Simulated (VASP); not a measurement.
VASP runs on TiSe2 (space group P-3m1) share one base input (PBE GGA, plane waves, VASP's PBE PAW potentials (set 64)) and change the settings named in each case.

INCAR:
```
SYSTEM = TiSe2
PREC = Accurate
ENCUT = 300
EDIFF = 1E-6
NELM = 100
ALGO = Normal
LREAL = .FALSE.
LASPH = .TRUE.
ISMEAR = 0
SIGMA = 0.1
GGA = PE
LMAXMIX = 4
LWAVE = .FALSE.
LCHARG = .FALSE.
ISIF = 2
```

### POSCAR
```
TiSe2
1
    3.5498130000     0.0000000000     0.0000000000
   -1.7749060000     3.0742280000     0.0000000000
    0.0000000000     0.0000000000     6.3355700000
Ti Se
1 2
Direct
  0.0000000000   0.0000000000   0.0000000000
  0.3333330000   0.6666670000   0.2399300000
  0.6666670000   0.3333330000   0.7600700000
```

KPOINTS:
```
kpoints
0
G
  11 11 5
```

POTCAR, in this order: Ti_sv Se (PBE.64 set). Program: vasp_std.

```json
[
 {"change": "base run", "E(σ→0) (eV/atom)": "-6.0631", "pressure (GPa)": "1.17", "−TS (eV)": "-0.0031"},
 {"change": "GGA = PS", "E(σ→0) (eV/atom)": "-6.4694", "pressure (GPa)": "-2.21", "−TS (eV)": "-0.0037"},
 {"change": "GGA_COMPAT = .FALSE., LNONCOLLINEAR = .TRUE., LSORBIT = .TRUE., MAGMOM = 0.0 0.0 0.0 0.0 0.0 0.0 0.0 0.0 0.0, program vasp_ncl", "E(σ→0) (eV/atom)": "-6.0790", "pressure (GPa)": "1.13", "−TS (eV)": "-0.0036"},
 {"change": "KPOINTS 6×6×3 Γ-centred mesh", "E(σ→0) (eV/atom)": "-6.0582", "pressure (GPa)": "1.12", "−TS (eV)": "-0.0061"},
 {"change": "LDAU = .TRUE., LDAUJ = 0 0, LDAUL = 2 -1, LDAUTYPE = 2, LDAUU = 8.0 0", "E(σ→0) (eV/atom)": "-4.3353", "pressure (GPa)": "[?]", "−TS (eV)": "[?]"}
]
```

Fill in the missing entries.

- LDAU = .TRUE., LDAUJ = 0 0, LDAUL = 2 -1, LDAUTYPE = 2, LDAUU = 8.0 0, pressure (GPa): 7.39
- LDAU = .TRUE., LDAUJ = 0 0, LDAUL = 2 -1, LDAUTYPE = 2, LDAUU = 8.0 0, −TS (eV): 0.0000

Energies of different potentials or functionals have different zeros.  At 300 eV the pressure can carry a Pulay error.

Left out are runs that ran out of time, are held back, or changed the cell or the kind of run, fixed moments of cells without a moment, rows past the twelfth, gaps on odd meshes, pressures of charged cells and columns that move by less than the noise.

The structure comes from a computed database's TiSe2 entry; how it stands against other phases isn't given here. The cell was not relaxed at this level, its lattice was scaled by up to 2.5 %.
